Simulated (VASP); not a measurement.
A cell of ZrC (rock salt) near equilibrium:

```
ZrC
1.0
    0.00000     2.35548     2.35548
    2.35548     0.00000     2.35548
    2.35548     2.35548     0.00000
Zr C
1 1
Direct
  0.00000   0.00000   0.00000
  0.50000   0.50000   0.50000
```

These are PBE GGA, VASP's PBE PAW potentials (set 64) (plane waves; VASP) values and carry that method's errors.

```
run               ΔE (meV/atom)    σxx    σyy    σzz  largest shear component, with its sign (GPa)  largest force (eV/Å)
----------------  -------------  -----  -----  -----  --------------------------------------------  --------------------
as it is                    0.0  -0.08  -0.08  -0.08                                          0.00                 0.000
after one change            4.3  -5.33  -5.33  -2.18                                          0.00                 0.000
```
Stress is in GPa, positive when the cell is compressed.

Question: Name the change that produced these shifts.
(A) atom 2 (C) moved by 0.050 Å along x
(B) isotropic strain of -2.0 %
(C) biaxial strain of +1.5 % in the xz plane
(D) biaxial strain of +1.0 % in the xy plane

Answer: D, biaxial strain of +1.0 % in the xy plane

The compound is ZrC in the rock salt structure.
